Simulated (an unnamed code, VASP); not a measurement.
# GaF: VASP beside the unnamed code

The input INCAR:

```
PREC     = Accurate       # precision mode
ENCUT    = 600            # plane-wave cutoff, eV
EDIFF    = 1E-6           # SCF threshold, eV
ISMEAR   = -1             # smearing method
SIGMA    = 0.05           # smearing width, eV
LREAL    = F              # projectors in reciprocal space
LASPH    = T              # aspherical terms in the spheres
NELM     = 80             # most SCF steps
ALGO     = Normal         # electronic algorithm
ISIF     = 3              # what is computed and relaxed
LWAVE    = F              # write WAVECAR
LCHARG   = F              # write CHGCAR
GGA      = PS             # functional
IBRION   = 2              # ionic algorithm
NSW      = 60             # ionic steps
EDIFFG   = -0.01          # ionic threshold
```

The input KPOINTS:

```
regular mesh
0
Gamma
  9 9 9
```

File POSCAR:

```
GaF
1.0
    0.0000000000      2.5769602800      2.5769602800
    2.5769602800      0.0000000000      2.5769602800
    2.5769602800      2.5769602800      0.0000000000
Ga F
1 1
Direct
    0.2500000000      0.2500000000      0.2500000000
    0.0000000000      0.0000000000      0.0000000000
```

input.yaml

```yaml
crystal:
  lattice:
    - [0.0, 2.57696028, 2.57696028]
    - [2.57696028, 0.0, 2.57696028]
    - [2.57696028, 2.57696028, 0.0]
  atoms:
    - { symbol: Ga, position: [0.25, 0.25, 0.25] }
    - { symbol: F, position: [0.0, 0.0, 0.0] }
hamiltonian:
  xc: pbesol
  pseudopotentials: { kind: paw }
kpoints:
  mp_grid: { grid: [9, 9, 9] }
scf:
  occupations: { method: fermi_dirac, width: 0.05 }
output:
  forces: true
  stress: true
  eigenvalues: true
  write_density: true
  write_potential: true
  elf: true
  volumetric_format: npy
relax:
  f_tol: 0.01
  max_steps: 40
  cell: { stress_tol: 0.05 }
```

The cell was built by a generator and needn't be a form met in nature.

Alike in both runs: task relaxation of cell and atoms; functional PBEsol; k mesh 9 × 9 × 9; occupations fermi-dirac, width 0.05 eV; no spin polarisation.

|  | VASP | unnamed code |
| --- | --- | --- |
| version | VASP 6.6.1 | unnamed code |
| potentials or method | VASP PAW PBE potentials, release 64 (Ga_d, F) | unnamed-code PAW |
| plane-wave cutoff (eV) | 600 | 420 |
| valence electrons in the cell | 20 | 20 |

```csv
,VASP,unnamed code,unnamed code less VASP
"gap on the k mesh at the Fermi level, each at its own relaxed structure (eV)",2.00,2.03,+0.026
relaxed volume (Å³/atom),21.22,21.33,+0.109
relaxed cell length with the largest relative difference (Å),3.916,3.922,+0.0067
energy change over the relaxation (meV/atom),-118,-119,-1.4
```

Caveats: the volume moved by over 15 %; the PAW data sets were made with another functional, which shifts forces and pressure a little (VASP); an odd mesh through Γ misses points on the zone boundary, where band edges often lie (VASP); odd divisions of the mesh miss points on the zone boundary, where band edges often lie, so the gap on the mesh can be too wide (unnamed code); the plane-wave basis is chosen anew once the cell has moved, so the energies of steps on either side of that aren't comparable (unnamed code); the pressure holds a Pulay correction of +0.3 GPa for the finite cutoff (unnamed code); the PAW data sets come from PBE, with cores solved anew for the run's functional, which leaves a small shift of forces and pressure (unnamed code). PBEsol gaps usually lie below the measured ones, often by a third to a half.

Time and hardware:

|  | VASP | unnamed code |
| --- | --- | --- |
| wall time | not given | 8.6 s |
| run on | 1 core | 2 threads |
| processor | Intel Xeon 6975P-C (Granite Rapids) | Arm Neoverse V2 |
| launch command | `mpirun -np 1 vasp_std > vasp.out` | `dft run input.yaml --threads 2 --pin off --max-ram 5632MiB --backend cpu --events-out ev --progress --plain --runs-dir out` |

Each run was timed once on a shared host, so it is rough. The unnamed code's time covers its whole relaxation, of 8 steps. The unnamed code was a development build.
